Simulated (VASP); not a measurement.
# MoN2 (R3m) in VASP: a series of runs

One crystal, MoN2, is run at these levels: PBE+D3(BJ); tasks: relaxation of shape and atoms at fixed volume.

All numbers are computed with VASP 6.6.1; they aren't measurements. Logs are shortened: lines on timing, memory, paths and dates and some standing lists are left out, and cuts for length are marked.

### Step 1. The undisturbed crystal

It takes space group R3m (No. 160, trigonal). Conventional cell: a = 2.854 Å, b = 2.854 Å, c = 15.938 Å, α = 90.00°, β = 90.00°, γ = 120.00°. Mo (site symmetry 3m) is surrounded by 6 N at 1.98 to 2.04 Å. Around N (site symmetry 3m) lie 3 Mo at 2.04 Å and 1 N at 2.30 Å. N (site symmetry 3m) has 3 Mo at 1.98 Å as nearest neighbours.

The cell was built by a generator and isn't the measured one.

### Step 2. Relaxation of shape and atoms at fixed volume, PBE+D3(BJ) (a relaxed cell with its volume scaled by 0.91)

Input file INCAR:

```
  ALGO = Fast
  EDIFF = 1E-7
  EDIFFG = -0.002
  ENCUT = 520
  GGA = PE
  IBRION = 2
  ISIF = 4
  ISMEAR = 0
  IVDW = 12
  LASPH = T
  LCHARG = F
  LREAL = F
  LWAVE = F
  NELM = 80
  NSW = 80
  PREC = Accurate
  SIGMA = 0.02
```

Input file KPOINTS:

```
k-points
0
Gamma
  3 3 3
```

Input file POSCAR:

```
MoN2                                    
1.0
    1.4971943759      0.8644055725      3.6594093229
   -1.4971943759      0.8644055725      3.6594093229
   -0.0000000000     -1.7288111526      3.6594093224
  Mo              N             
     1     2
Direct
     0.0102158428217299    0.0102158428217299    0.0102158428207706
     0.2358763156770693    0.2358763156770693    0.2358763156776875
     0.4139078415012044    0.4139078415012044    0.4139078415015455
```

Potentials or basis: VASP PAW PBE potentials, release 64 (Mo_sv, N).

Started as:

```sh
cat potpaw_PBE.64/Mo_sv/POTCAR potpaw_PBE.64/N/POTCAR > POTCAR
mpirun -np 1 vasp_std > vasp.out
```

OUTCAR:

```text
EDIFF = 1E-7
   EDIFFG = -0.002
   ENCUT = 520
   GGA = PE
   IBRION = 2
   ISIF = 4
   ISMEAR = 0
   IVDW = 12
   LASPH = T
   LREAL = F
   NELM = 80
   NSW = 80
   PREC = Accurate
 IVDW          = 12

 ion  position               nearest neighbor table
   1  0.010  0.010  0.010-   3 1.89   3 1.89   3 1.89   2 2.09   2 2.09   2 2.09   2 2.48
   2  0.236  0.236  0.236-   1 2.09   1 2.09   1 2.09   1 2.48
   3  0.414  0.414  0.414-   1 1.89   1 1.89   1 1.89

  LATTYP: Found a trigonal (rhomboedric) cell.
 ALAT       =     4.0472292480
 COS(alpha) =     0.7263025449

  Lattice vectors:

 A1 = (   1.4971943759,   0.8644055725,   3.6594093229)
 A2 = (  -1.4971943759,   0.8644055725,   3.6594093229)
 A3 = (   0.0000000000,  -1.7288111526,   3.6594093224)

Analysis of symmetry for initial positions (statically):
=====================================================================
 Subroutine PRICEL returns:
 Original cell was already a primitive cell.

 Routine SETGRP: Setting up the symmetry group for a
 trigonal (rhombohedral) supercell.

 Subroutine GETGRP returns: Found  6 space group operations
 (whereof  6 operations were pure point group operations)
 out of a pool of 12 trial point group operations.

The static configuration has the point symmetry C_3v.

Analysis of symmetry for dynamics (positions and initial velocities):
=====================================================================
 Subroutine PRICEL returns:
 Original cell was already a primitive cell.

 Routine SETGRP: Setting up the symmetry group for a
 trigonal (rhombohedral) supercell.

 Subroutine GETGRP returns: Found  6 space group operations
 (whereof  6 operations were pure point group operations)
 out of a pool of 12 trial point group operations.

The dynamic configuration has the point symmetry C_3v.

 Subroutine INISYM returns: Found  6 space group operations
 (whereof  6 operations are pure point group operations),
 and found     1 'primitive' translations

----------------------------------------------------------------------------------------

                                     Primitive cell

  volume of cell :      28.4157

  direct lattice vectors                    reciprocal lattice vectors
     1.497194376  0.864405573  3.659409323     0.333957974  0.192810726  0.091089382
    -1.497194376  0.864405573  3.659409323    -0.333957974  0.192810726  0.091089382
     0.000000000 -1.728811153  3.659409322     0.000000000 -0.385621452  0.091089382

  length of vectors
     4.047229248  4.047229248  4.047229249     0.396233744  0.396233744  0.396233744

  position of ions in fractional coordinates (direct lattice)
     0.010215843  0.010215843  0.010215843
     0.235876316  0.235876316  0.235876316
     0.413907842  0.413907842  0.413907842

  ion indices of the primitive-cell ions
   primitive index   ion index
                 1           1
                 2           2
                 3           3

----------------------------------------------------------------------------------------

 KPOINTS: k-points

Automatic generation of k-mesh.
 Grid dimensions read from file:
 generate k-points for:    3    3    3

 Generating k-lattice:

  Cartesian coordinates                     Fractional coordinates (reciprocal lattice)
     0.111319325  0.064270242  0.030363127     0.333333333 -0.000000000  0.000000000
    -0.111319325  0.064270242  0.030363127    -0.000000000  0.333333333  0.000000000
     0.000000000 -0.128540484  0.030363127     0.000000000  0.000000000  0.333333333

  Length of vectors
     0.132077915  0.132077915  0.132077915

  Shift w.r.t. Gamma in fractional coordinates (k-lattice)
     0.000000000  0.000000000  0.000000000

 Subroutine IBZKPT returns following result:
 ===========================================

 Found      6 irreducible k-points:

 Following reciprocal coordinates:
            Coordinates               Weight
  0.000000  0.000000  0.000000      1.000000
  0.333333  0.000000  0.000000      6.000000
  0.333333  0.333333  0.000000      6.000000
 -0.333333  0.333333  0.000000      6.000000
  0.333333  0.333333  0.333333      2.000000
 -0.333333  0.333333  0.333333      6.000000
   k-points           NKPTS =      6   k-points in BZ     NKDIM =      6   number of bands    NBANDS=     16
   number of dos      NEDOS =    301   number of ions     NIONS =      3
   total plane-waves  NPLWV =  27000
   dimension x,y,z NGX =    30 NGY =   30 NGZ =   30
   dimension x,y,z NGXF=    60 NGYF=   60 NGZF=   60
   ions per type =               1   2
   NGX,Y,Z   is equivalent  to a cutoff of  12.32, 12.32, 12.32 a.u.
   NGXF,Y,Z  is equivalent  to a cutoff of  24.65, 24.65, 24.65 a.u.
 SYSTEM =  unknown system
   PREC   = accura    normal or accurate (medium, high low for compatibility)
   ISTART =      0    job   : 0-new  1-cont  2-samecut
   ICHARG =      2    charge: 1-file 2-atom 10-const
   ISPIN  =      1    spin polarized calculation?
   LNONCOLLINEAR =      F non collinear calculations
   LSORBIT =      F    spin-orbit coupling
   LASPH  =      T    aspherical Exc in radial PAW
   ENCUT  =  520.0 eV  38.22 Ry    6.18 a.u.   7.53  7.53  7.53*2*pi/ulx,y,z
   NELM   =     80;   NELMIN=  2; NELMDL= -5     # of ELM steps
   EDIFF  = 0.1E-06   stopping-criterion for ELM
   LREAL  =      F    real-space projection
   EDIFFG = -.2E-02   stopping-criterion for IOM
   NSW    =     80    number of steps for IOM
   IBRION =      2    ionic relax: 0-MD 1-quasi-New 2-CG
   NFREE  =      1    steps in history (QN), initial steepest desc. (CG)
   ISIF   =      4    stress and relaxation
   ISYM   =      2    0-nonsym 1-usesym 2-fastsym
   POTIM  = 0.5000    time-step for ionic-motion
   TEBEG  =    0.0;   TEEND  =   0.0 temperature during run
   PSTRESS=    0.0 pullay stress
   NELECT =      24.0000    total number of electrons
   NUPDOWN=      -1.0000    fix difference up-down
   EMIN   =  10.00;   EMAX   =-10.00  energy-range for DOS
   EFERMI =   0.00;   METHOD = LEGACY
   ISMEAR =     0;   SIGMA  =   0.02  broadening in eV -4-tet -1-fermi 0-gaus
   EFERMI_NEDOS =   21; number of points for ismear=-14 and -15
   IALGO  =     68    algorithm
   IMIX   =      4    mixing-type and parameters
     AMIX     =   0.40;   BMIX     =  1.00
     AMIX_MAG =   1.60;   BMIX_MAG =  1.00
  volume/ion in A,a.u.               =       9.47        63.92
  Fermi-wavevector in a.u.,A,eV,Ry     =   1.547483  2.924319 32.581925  2.394704
  Thomas-Fermi vector in A             =   2.652570
   LORBIT       =      0    0 simple, 1 ext, 2 COOP (PROOUT), +10 PAW based schemes
   GGA     = PE    functional components
   LHFCALC =     F    Hartree Fock is set to
   AEXX    =    0.0000 exact exchange contribution
   IVDW    =    12    specifies the selected vdW correction
   LEPSILON=     F    determine dielectric tensor
   LRPA    =     F    only Hartree local field effects (RPA)
 conjugate gradient relaxation of ions
 non-spin polarized calculation
 RMM-DIIS sequential band-by-band and
 Gauss-broadening in eV      SIGMA  =   0.02
  energy-cutoff  :      520.00
  volume of cell :       28.42
 maximum number of plane-waves:       793
 NGX is ok and might be reduce to    30
   NGX = 15   NGY = 15   NGZ = 15

--------------------------------------- Ionic step        1  -------------------------------------------

 number of electron      24.0000000 magnetization

 Free energy of the ion-electron system (eV)
  ---------------------------------------------------
  ext. energy  EPLUGINS =         0.00000000
  ---------------------------------------------------
  free energy    TOTEN  =       -26.19656184 eV

  energy without entropy =      -26.19499143  energy(sigma->0) =      -26.19577663

------------------------ aborting loop because EDIFF is reached ----------------------------------------

 Edisp (eV)   -1.01674

 E8    (eV) :    -0.3964

  FORCE on cell =-STRESS in cart. coord.  units (eV):
  Direction    XX          YY          ZZ          XY          YZ          ZX
  --------------------------------------------------------------------------------------
  -------------------------------------------------------------------------------------
  Total       6.31640     6.31640     4.60658     0.00000    -0.00000     0.00000
  in kB     356.14108   356.14108   259.73561     0.00000    -0.00000     0.00000
  external pressure =      324.01 kB  Pullay stress =        0.00 kB

 VOLUME and BASIS-vectors are now :
 -----------------------------------------------------------------------------
  energy-cutoff  :      520.00
  volume of cell :       28.42
      direct lattice vectors                 reciprocal lattice vectors
     1.497194376  0.864405573  3.659409323     0.333957974  0.192810726  0.091089382
    -1.497194376  0.864405573  3.659409323    -0.333957974  0.192810726  0.091089382
     0.000000000 -1.728811153  3.659409322     0.000000000 -0.385621452  0.091089382
[... 83 lines left out ...]
 POSITION                                       TOTAL-FORCE (eV/Angst)
 -----------------------------------------------------------------------------------
     -0.00000     -0.00000      0.09615        -0.000000     -0.000000      0.470087
     -0.00000     -0.00000      2.51256         0.000000      0.000000     -0.194268
     -0.00000     -0.00000      4.53793         0.000000      0.000000     -0.275819
 -----------------------------------------------------------------------------------
    total drift:                                0.000000      0.000000     -0.000101

  FREE ENERGIE OF THE ION-ELECTRON SYSTEM (eV)
  ---------------------------------------------------
  free  energy   TOTEN  =       -27.2959876466 eV

  energy  without entropy=      -27.2944172351  energy(sigma->0) =      -27.29520244

[... ionic steps 4 to 11 ...]

--------------------------------------- Ionic step       12  -------------------------------------------

 number of electron      24.0000001 magnetization

------------------------ aborting loop because EDIFF is reached ----------------------------------------

 Edisp (eV)   -1.01701

 E8    (eV) :    -0.3966

  FORCE on cell =-STRESS in cart. coord.  units (eV):
  Direction    XX          YY          ZZ          XY          YZ          ZX
  --------------------------------------------------------------------------------------
  -------------------------------------------------------------------------------------
  Total       3.80237     3.80237     3.80272     0.00000    -0.00000     0.00000
  in kB     214.39138   214.39138   214.41080     0.00000    -0.00000     0.00000
  external pressure =      214.40 kB  Pullay stress =        0.00 kB
[... 51 lines left out ...]
 POSITION                                       TOTAL-FORCE (eV/Angst)
 -----------------------------------------------------------------------------------
     -0.00000     -0.00000      0.10901        -0.000000     -0.000000      0.003072
     -0.00000     -0.00000      2.47029         0.000000      0.000000     -0.002225
     -0.00000     -0.00000      4.48114         0.000000      0.000000     -0.000847
 -----------------------------------------------------------------------------------
    total drift:                               -0.000000      0.000000      0.000190

  FREE ENERGIE OF THE ION-ELECTRON SYSTEM (eV)
  ---------------------------------------------------
  free  energy   TOTEN  =       -27.3077962875 eV

  energy  without entropy=      -27.3062258760  energy(sigma->0) =      -27.30701108

--------------------------------------- Ionic step       14  -------------------------------------------

 number of electron      24.0000001 magnetization

 Free energy of the ion-electron system (eV)
  ---------------------------------------------------
  ext. energy  EPLUGINS =         0.00000000
  ---------------------------------------------------
  free energy    TOTEN  =       -26.29078332 eV

  energy without entropy =      -26.28921291  energy(sigma->0) =      -26.28999811

 E-fermi :  10.5570     XC(G=0): -12.9777

 val. band max:       10.1646106025   @ k =   0.3333   0.3333   0.3333
 cond. band min:      10.5706598982   @ k =   0.3333   0.0000   0.0000
 fundamental gap:      0.4060492957
 Fermi energy:        10.5569784912

 k-point     1 :       0.0000    0.0000    0.0000
  band No.  band energies     occupation
      1     -51.6507      2.00000
      2     -25.7129      2.00000
      3     -25.5902      2.00000
      4     -25.5902      2.00000
      5      -7.7466      2.00000
      6      -1.6897      2.00000
[... 8 lines left out ...]
     15      13.2111      0.00000
     16      15.6542      0.00000
[... 119 lines left out ...]
 POSITION                                       TOTAL-FORCE (eV/Angst)
 -----------------------------------------------------------------------------------
      0.00000     -0.00000      0.10912        -0.000000      0.000000     -0.001776
      0.00000     -0.00000      2.47018         0.000000     -0.000000      0.001424
      0.00000     -0.00000      4.48111         0.000000     -0.000000      0.000353
 -----------------------------------------------------------------------------------
    total drift:                               -0.000000      0.000000     -0.000474

  FREE ENERGIE OF THE ION-ELECTRON SYSTEM (eV)
  ---------------------------------------------------
  free  energy   TOTEN  =       -27.3077964257 eV

  energy  without entropy=      -27.3062260142  energy(sigma->0) =      -27.30701122

 reached required accuracy - stopping structural energy minimisation
```

Run time: 32 s. Hardware: 1 thread of AMD EPYC 9R45 (Zen 5), shared host; peak memory 0.14 GiB.

What came out:

```yaml
Free_energy: -27.3078 eV
Energy_gained_by_relaxing: 31.5 meV/atom
Ionic_steps: 14
Pressure_after_relaxing: 21.4 GPa
Band_gap_on_the_k_mesh: none (metal or under the smearing width)
Dispersion_energy_per_atom: -0.339 eV
```

Step by step:
| step | energy change (eV) | largest force (eV/Å) | pressure (GPa) | volume (Å³) |
| --- | --- | --- | --- | --- |
| 1 | 0.0000 | 1.5846 | 32.40 | 28.42 |
| 2 | -0.0741 | 0.8640 | 19.58 | 28.42 |
| 3 | -0.0827 | 0.4701 | 22.50 | 28.42 |
| 4 | -0.0937 | 0.1845 | 21.42 | 28.42 |
| 5 | -0.0944 | 0.0583 | 21.58 | 28.42 |
| 6 | -0.0944 | 0.0345 | 21.41 | 28.42 |
| 7 | -0.0945 | 0.0090 | 21.47 | 28.42 |
| 8 | -0.0945 | 0.0087 | 21.47 | 28.42 |
| 9 | -0.0945 | 0.0095 | 21.46 | 28.42 |
| 10 | -0.0945 | 0.0083 | 21.47 | 28.42 |
| 11 | -0.0945 | 0.0047 | 21.42 | 28.42 |
| 12 | -0.0945 | 0.0027 | 21.44 | 28.42 |
| 13 | -0.0945 | 0.0031 | 21.43 | 28.42 |
| 14 | -0.0945 | 0.0018 | 21.43 | 28.42 |

Final structure:
```xyz
3
Lattice="1.5167 0.8757 3.5659 -1.5167 0.8757 3.5659 0.0000 -1.7513 3.5659" Properties=species:S:1:pos:R:3 pbc="T T T"
Mo    0.0000    0.0000    0.1091
N     0.0000    0.0000    2.4702
N     0.0000    0.0000    4.4811
```

Caveat: the k mesh is coarse (spacing up to 0.83 Å⁻¹), so the values aren't converged; pairwise dispersion overbinds metals, which lowers pressure and volume.

(Part 1 of 2 ends here.)
